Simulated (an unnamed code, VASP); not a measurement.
**Cross-check of Mg3W7 between VASP and the unnamed code**

Wanted: the spread between two codes on one cell, functional and k mesh. The structure shown is the end of the VASP relaxation below.

Program: the unnamed code. Level of theory: plane waves, with VASP 6.6.1 beside it; single point at PBE. Results are calculated unless marked as measured.

## (1) Set-up

The cell holds 20 atoms: 6 Mg and 14 W. Its edges and angles: a = 6.340 Å, b = 6.340 Å, c = 20.340 Å, α = 90.0°, β = 90.0°, γ = 90.0°. It derives from W. As first built, before any earlier steps moved the atoms (in the runner's words): kind: overlayer; added: Mg; how: three quarters in the top layer, both faces;. Regions: layer 1, 4 atoms (1 W and 3 Mg); layer 2, 4 atoms (4 W); layer 3, 4 atoms (4 W); other layers, 8 atoms (5 W and 3 Mg). Vacuum lies along c.

## (2) VASP: relaxation, PBE

This run makes the geometry at which the two programs are then compared.

Lines of VASP's logs that name or quote its potential files are left out.

Contents of INCAR:

```
SYSTEM = Mg3W7
PREC = Normal
ENCUT = 330
EDIFF = 1E-05
NELM = 100
ISMEAR = 0
SIGMA = 0.1
LREAL = Auto
ALGO = Fast
GGA = PE
NBANDS = 68
LASPH = .TRUE.
LWAVE = .FALSE.
LCHARG = .FALSE.
NCORE = 8
IBRION = 2
NSW = 50
ISIF = 0
EDIFFG = -0.05
```

Contents of POSCAR:

```
Mg3W7
1.0
    6.3400000000      0.0000000000      0.0000000000
    0.0000000000      6.3400000000      0.0000000000
    0.0000000000      0.0000000000     20.3400000000
Mg W
6 14
Selective dynamics
Direct
    0.0000000000      0.0000000000      0.6558505410  T T T
    0.5000000000      0.0000000000      0.6558505410  T T T
    0.0000000000      0.5000000000      0.6558505410  T T T
    0.0000000000      0.0000000000      0.3441494590  T T T
    0.5000000000      0.0000000000      0.3441494590  T T T
    0.0000000000      0.5000000000      0.3441494590  T T T
    0.5000000000      0.5000000000      0.6558505410  T T T
    0.2500000000      0.2500000000      0.5779252700  T T T
    0.7500000000      0.2500000000      0.5779252700  T T T
    0.2500000000      0.7500000000      0.5779252700  T T T
    0.7500000000      0.7500000000      0.5779252700  T T T
    0.0000000000      0.0000000000      0.5000000000  F F F
    0.5000000000      0.0000000000      0.5000000000  F F F
    0.0000000000      0.5000000000      0.5000000000  F F F
    0.5000000000      0.5000000000      0.5000000000  F F F
    0.2500000000      0.2500000000      0.4220747300  T T T
    0.7500000000      0.2500000000      0.4220747300  T T T
    0.2500000000      0.7500000000      0.4220747300  T T T
    0.7500000000      0.7500000000      0.4220747300  T T T
    0.5000000000      0.5000000000      0.3441494590  T T T
```

Contents of KPOINTS:

```
Automatic mesh
0
Gamma
3 3 1
0 0 0
```

Potentials, in the order of the species: Mg and W (PBE family, release 64).

Launch:

```bash
> mpirun -np 8 vasp_std
```

Numbers of over 12 decimals in the logs are rounded to 6 here.

What it wrote:

```text
[banner, memory and clock lines left out]
running    8 mpi-ranks, on    1 nodes
 distrk:  each k-point on    8 cores,    1 groups
 distr:  one band on    8 cores,    1 groups

 POSCAR found type information on POSCAR MgW
 POSCAR found :  2 types and      20 ions
|                                                                             |
|           W    W    AA    RRRRR   N    N  II  N    N   GGGG   !!!           |
|           W    W   A  A   R    R  NN   N  II  NN   N  G    G  !!!           |
|           W    W  A    A  R    R  N N  N  II  N N  N  G       !!!           |
|           W WW W  AAAAAA  RRRRR   N  N N  II  N  N N  G  GGG   !            |
|           WW  WW  A    A  R   R   N   NN  II  N   NN  G    G                |
|           W    W  A    A  R    R  N    N  II  N    N   GGGG   !!!           |
|                                                                             |
|     For optimal performance we recommend to set                             |
|       NCORE = 2 up to number-of-cores-per-socket                            |
|     NCORE specifies how many cores store one orbital (NPAR=cpu/NCORE).      |
|     This setting can greatly improve the performance of VASP for DFT.       |
|     The default, NCORE=1 might be grossly inefficient on modern             |
|     multi-core architectures or massively parallel machines. Do your        |
|     Unfortunately you need to use the default for GW and RPA                |
|     calculations (for HF NCORE is supported but not extensively tested      |
|     yet).                                                                   |
|                                                                             |

 LDA part: xc-table for (Slater+PW92), standard interpolation
 POSCAR, INCAR and KPOINTS ok, starting setup
 FFT: planning ... GRIDC
 FFT: planning ... GRID_SOFT
 FFT: planning ... GRID
 WAVECAR not read
 entering main loop
       N       E                     dE             d eps       ncg     rms          rms(c)
DAV:   1     0.351994490625E+03    0.35199E+03   -0.25935E+04   408   0.761E+02
DAV:   2    -0.129433834863E+03   -0.48143E+03   -0.43560E+03   576   0.183E+02
DAV:   3    -0.189869595059E+03   -0.60436E+02   -0.57708E+02   496   0.646E+01
DAV:   4    -0.194073150206E+03   -0.42036E+01   -0.41302E+01   640   0.165E+01
DAV:   5    -0.194231955423E+03   -0.15881E+00   -0.15830E+00   664   0.320E+00    0.691E+01
RMM:   6    -0.186489859190E+03    0.77421E+01   -0.51444E+01   446   0.147E+01    0.328E+01
RMM:   7    -0.196930532594E+03   -0.10441E+02   -0.53460E+01   444   0.162E+01    0.201E+01
RMM:   8    -0.178024236843E+03    0.18906E+02   -0.16541E+01   414   0.131E+01    0.699E+00
RMM:   9    -0.178349421099E+03   -0.32518E+00   -0.72905E+00   477   0.534E+00    0.408E+00
RMM:  10    -0.178425146053E+03   -0.75725E-01   -0.92915E-01   516   0.213E+00    0.406E+00
RMM:  11    -0.178494723353E+03   -0.69577E-01   -0.24618E-01   455   0.115E+00    0.339E+00
RMM:  12    -0.178462557830E+03    0.32166E-01   -0.92909E-02   442   0.775E-01    0.175E+00
RMM:  13    -0.178415511536E+03    0.47046E-01   -0.67380E-02   429   0.620E-01    0.124E+00
RMM:  14    -0.178394965092E+03    0.20546E-01   -0.48765E-02   519   0.390E-01    0.989E-01
[...]
RMM:  21    -0.178380513649E+03   -0.31686E-03   -0.50561E-04   493   0.364E-02    0.600E-02
RMM:  22    -0.178380595131E+03   -0.81482E-04   -0.69516E-05   353   0.219E-02    0.449E-02
RMM:  23    -0.178380671337E+03   -0.76206E-04   -0.92430E-05   365   0.162E-02    0.263E-02
RMM:  24    -0.178380911163E+03   -0.23983E-03   -0.29141E-04   490   0.270E-02    0.354E-02
RMM:  25    -0.178380979437E+03   -0.68275E-04   -0.15555E-05   265   0.114E-02    0.247E-02
RMM:  26    -0.178381008345E+03   -0.28907E-04   -0.14804E-05   273   0.785E-03    0.127E-02
RMM:  27    -0.178381029139E+03   -0.20794E-04   -0.18101E-05   285   0.767E-03    0.424E-03
RMM:  28    -0.178381035525E+03   -0.63862E-05   -0.74485E-06   242   0.552E-03
   1 F= -.17838104E+03 E0= -.17834167E+03  d E =-.178381E+03
[... from here on, the cycles between the ionic steps are left out ...]
   2 F= -.17977990E+03 E0= -.17975100E+03  d E =-.139887E+01
   3 F= -.17986688E+03 E0= -.17983958E+03  d E =-.148584E+01
   4 F= -.18004296E+03 E0= -.18001672E+03  d E =-.176083E+00
   5 F= -.18008389E+03 E0= -.18005839E+03  d E =-.217014E+00
   6 F= -.18012511E+03 E0= -.18010192E+03  d E =-.412212E-01
   7 F= -.18012877E+03 E0= -.18010587E+03  d E =-.448849E-01
   8 F= -.18015125E+03 E0= -.18012804E+03  d E =-.224754E-01
 trial-energy change:   -0.022475  1 .order   -0.022523   -0.032014   -0.013031
 step:   2.2299(harm=  2.2299)  dis= 0.04295  next Energy=  -180.155770 (dE=-0.270E-01)
 bond charge predicted
       N       E                     dE             d eps       ncg     rms          rms(c)
DAV:   1    -0.180156429056E+03   -0.51797E-02   -0.78438E-01   408   0.247E+00    0.312E-01
RMM:   2    -0.180156612496E+03   -0.18344E-03   -0.95973E-03   413   0.351E-01    0.303E-01
RMM:   3    -0.180156178422E+03    0.43407E-03   -0.23876E-03   455   0.153E-01    0.178E-01
RMM:   4    -0.180156210246E+03   -0.31824E-04   -0.10470E-03   440   0.908E-02    0.857E-02
RMM:   5    -0.180156163101E+03    0.47145E-04   -0.36496E-04   440   0.541E-02    0.272E-02
RMM:   6    -0.180156158152E+03    0.49490E-05   -0.17930E-04   470   0.288E-02    0.123E-02
RMM:   7    -0.180156160159E+03   -0.20063E-05   -0.27452E-05   295   0.143E-02
   9 F= -.18015616E+03 E0= -.18013272E+03  d E =-.273856E-01
 curvature:  -1.84 expect dE=-0.114E-02 dE for cont linesearch -0.239E-04
 trial: gam=-0.01732 g(F)=  0.618E-03 g(S)=  0.000E+00 ort = 0.721E-03 (trialstep = 0.150E+01)
 search vector abs. value=  0.605E-03
 reached required accuracy - stopping structural energy minimisation
```

OUTCAR, selected parts (step 2):

```text
ion  position               nearest neighbor table
   1  0.000  0.000  0.656-   8 2.75   9 2.75  10 2.75  11 2.75   2 3.17   3 3.17   3 3.17   2 3.17
                            12 3.17
   2  0.500  0.000  0.656-   8 2.75   9 2.75  10 2.75  11 2.75   1 3.17   7 3.17   7 3.17   1 3.17
                            13 3.17
   3  0.000  0.500  0.656-   8 2.75   9 2.75  10 2.75  11 2.75   1 3.17   7 3.17   1 3.17   7 3.17
                            14 3.17
   4  0.000  0.000  0.344-  16 2.75  17 2.75  18 2.75  19 2.75   5 3.17   6 3.17   6 3.17   5 3.17
                            12 3.17
   5  0.500  0.000  0.344-  16 2.75  17 2.75  18 2.75  19 2.75   4 3.17  20 3.17  20 3.17   4 3.17
                            13 3.17
   6  0.000  0.500  0.344-  16 2.75  17 2.75  18 2.75  19 2.75   4 3.17  20 3.17   4 3.17  20 3.17
                            14 3.17
   7  0.500  0.500  0.656-   8 2.75   9 2.75  10 2.75  11 2.75   2 3.17   3 3.17   2 3.17   3 3.17
                            15 3.17
   8  0.250  0.250  0.578-  12 2.75  13 2.75  14 2.75  15 2.75   1 2.75   2 2.75   3 2.75   7 2.75
                            16 3.17  10 3.17   9 3.17  10 3.17   9 3.17
   9  0.750  0.250  0.578-  12 2.75  13 2.75  14 2.75  15 2.75   1 2.75   2 2.75   3 2.75   7 2.75
                            17 3.17  11 3.17   8 3.17  11 3.17   8 3.17
  10  0.250  0.750  0.578-  12 2.75  13 2.75  14 2.75  15 2.75   1 2.75   2 2.75   3 2.75   7 2.75
                            18 3.17  11 3.17   8 3.17   8 3.17  11 3.17
  11  0.750  0.750  0.578-  12 2.75  13 2.75  14 2.75  15 2.75   1 2.75   2 2.75   3 2.75   7 2.75
                            19 3.17  10 3.17   9 3.17   9 3.17  10 3.17
  12  0.000  0.000  0.500-   8 2.75   9 2.75  10 2.75  11 2.75  16 2.75  17 2.75  18 2.75  19 2.75
                            13 3.17  14 3.17  14 3.17  13 3.17   1 3.17   4 3.17
  13  0.500  0.000  0.500-   8 2.75   9 2.75  10 2.75  11 2.75  16 2.75  17 2.75  18 2.75  19 2.75
                            12 3.17  15 3.17  15 3.17  12 3.17   2 3.17   5 3.17
  14  0.000  0.500  0.500-   8 2.75   9 2.75  10 2.75  11 2.75  16 2.75  17 2.75  18 2.75  19 2.75
                            12 3.17  15 3.17  12 3.17  15 3.17   3 3.17   6 3.17
  15  0.500  0.500  0.500-   8 2.75   9 2.75  10 2.75  11 2.75  16 2.75  17 2.75  18 2.75  19 2.75
                            13 3.17  14 3.17  13 3.17  14 3.17   7 3.17  20 3.17
  16  0.250  0.250  0.422-  12 2.75  13 2.75  14 2.75  15 2.75   5 2.75   6 2.75   4 2.75  20 2.75
                             8 3.17  18 3.17  17 3.17  18 3.17  17 3.17
  17  0.750  0.250  0.422-  12 2.75  13 2.75  14 2.75  15 2.75   5 2.75   6 2.75   4 2.75  20 2.75
                             9 3.17  19 3.17  16 3.17  19 3.17  16 3.17
  18  0.250  0.750  0.422-  12 2.75  13 2.75  14 2.75  15 2.75   5 2.75   6 2.75   4 2.75  20 2.75
                            10 3.17  19 3.17  16 3.17  16 3.17  19 3.17
  19  0.750  0.750  0.422-  12 2.75  13 2.75  14 2.75  15 2.75   5 2.75   6 2.75   4 2.75  20 2.75
                            11 3.17  18 3.17  17 3.17  17 3.17  18 3.17
  20  0.500  0.500  0.344-  16 2.75  17 2.75  18 2.75  19 2.75   5 3.17   6 3.17   5 3.17   6 3.17
                            15 3.17

  LATTYP: Found a simple tetragonal cell.
 ALAT       =     6.3400000000
 C/A-ratio  =     3.2082018927

 Subroutine GETGRP returns: Found 16 space group operations
 (whereof 16 operations were pure point group operations)

The static configuration has the point symmetry D_4h.

 Found      3 irreducible k-points:

   k-points           NKPTS =      3   k-points in BZ     NKDIM =      3   number of bands    NBANDS=     68

   dimension x,y,z NGX =    28 NGY =   28 NGZ =   90
   dimension x,y,z NGXF=    56 NGYF=   56 NGZF=  180

   ENCUT  =  330.0 eV  24.25 Ry    4.92 a.u.   9.39  9.39 30.13*2*pi/ulx,y,z

   NELECT =      96.0000    total number of electrons

 k-points in reciprocal lattice and weights: Automatic mesh
   0.00000000  0.00000000  0.00000000       0.111
   0.33333333  0.00000000  0.00000000       0.444
   0.33333333  0.33333333  0.00000000       0.444

 average (electrostatic) potential at core
       1 -40.6854       2 -40.6340       3 -40.6340       4 -40.6854       5 -40.6340
       6 -40.6340       7 -44.7416       8 -44.7362       9 -44.7362      10 -44.7362
      11 -44.7362      12 -44.8195      13 -44.6578      14 -44.6578      15 -44.7835
      16 -44.7362      17 -44.7362      18 -44.7362      19 -44.7362      20 -44.7416

 E-fermi :   0.6991

 k-point     1 :       0.0000    0.0000    0.0000
  band No.  band energies     occupation
    ...
     40      -0.0889      2.00000
     41      -0.0889      2.00000
     42       0.2668      2.00000
     43       0.2668      2.00000
     44       0.6251      1.70462
     45       0.7505      0.46662
     46       0.7505      0.46662
     47       0.9070      0.00327
     48       0.9070      0.00327
     49       0.9562      0.00028
    ...

 k-point     2 :       0.3333    0.0000    0.0000
  band No.  band energies     occupation
    ...
     44       0.0766      2.00000
     45       0.1438      2.00000
     46       0.1761      2.00000
     47       0.2716      2.00000
     48       0.5918      1.87062
     49       0.9959      0.00003
     50       1.0121      0.00001
     51       1.0818      0.00000
     52       1.1831      0.00000
     53       1.3132      0.00000
    ...

 k-point     3 :       0.3333    0.3333    0.0000
  band No.  band energies     occupation
    ...
     45      -0.1899      2.00000
     46      -0.0443      2.00000
     47       0.2146      2.00000
     48       0.2423      2.00000
     49       0.6170      1.75434
     50       0.7930      0.18412
     51       0.8528      0.02972
     52       1.0856      0.00000
     53       1.1856      0.00000
     54       1.5948      0.00000
    ...

  energy-cutoff  :      330.00
  volume of cell :      817.58
      direct lattice vectors                 reciprocal lattice vectors
     6.340000000  0.000000000  0.000000000     0.157728707  0.000000000  0.000000000
     0.000000000  6.340000000  0.000000000     0.000000000  0.157728707  0.000000000
     0.000000000  0.000000000 20.340000000     0.000000000  0.000000000  0.049164208

 POSITION                                       TOTAL-FORCE (eV/Angst)
 -----------------------------------------------------------------------------------
      0.00000      0.00000     13.50117        -0.000000     -0.000000      0.035311
      3.17000      0.00000     13.55155        -0.000000     -0.000000     -0.000790
      0.00000      3.17000     13.55155        -0.000000     -0.000000     -0.000790
      0.00000      0.00000      6.83883        -0.000000     -0.000000     -0.035311
      3.17000      0.00000      6.78845        -0.000000     -0.000000      0.000790
      0.00000      3.17000      6.78845        -0.000000     -0.000000      0.000790
      3.17000      3.17000     13.08472        -0.000000     -0.000000     -0.028941
      1.59381      1.59381     11.72819         0.020742      0.020742     -0.014832
      4.74619      1.59381     11.72819        -0.020742      0.020742     -0.014832
      1.59381      4.74619     11.72819         0.020742     -0.020742     -0.014832
      4.74619      4.74619     11.72819        -0.020742     -0.020742     -0.014832
      0.00000      0.00000     10.17000        -0.000000     -0.000000      0.000000
      3.17000      0.00000     10.17000        -0.000000     -0.000000      0.000000
      0.00000      3.17000     10.17000        -0.000000     -0.000000      0.000000
      3.17000      3.17000     10.17000        -0.000000     -0.000000      0.000000
      1.59381      1.59381      8.61181         0.020742      0.020742      0.014832
      4.74619      1.59381      8.61181        -0.020742      0.020742      0.014832
      1.59381      4.74619      8.61181         0.020742     -0.020742      0.014832
      4.74619      4.74619      8.61181        -0.020742     -0.020742      0.014832
      3.17000      3.17000      7.25528        -0.000000     -0.000000      0.028941
 -----------------------------------------------------------------------------------
    total drift:                                0.000000      0.000000     -0.000000

  FREE ENERGIE OF THE ION-ELECTRON SYSTEM (eV)
  ---------------------------------------------------
  free  energy   TOTEN  =      -180.1561601585 eV

  energy  without entropy=     -180.1092742173  energy(sigma->0) =     -180.13271719

 reached required accuracy - stopping structural energy minimisation
```

The data set W keeps the semicore shell frozen, which is cheaper and a little less accurate. The run keeps the 16 symmetry operations of its start, so it cannot find a distortion of lower symmetry.

(Continued in part 2 of 2.)

[Lines on the potential files, build, host, timing and source positions are cut from VASP's logs without a mark.]

[Logs are printed without paths, hosts, clocks, repeated set-up lines and the standing remarks that a program may print on its own settings, such as how far it seeks lower states.]

[Hosts, paths, dates, database ids (printed as entryN), source tags and the programs' standing remarks are cut or masked in the printed files.]
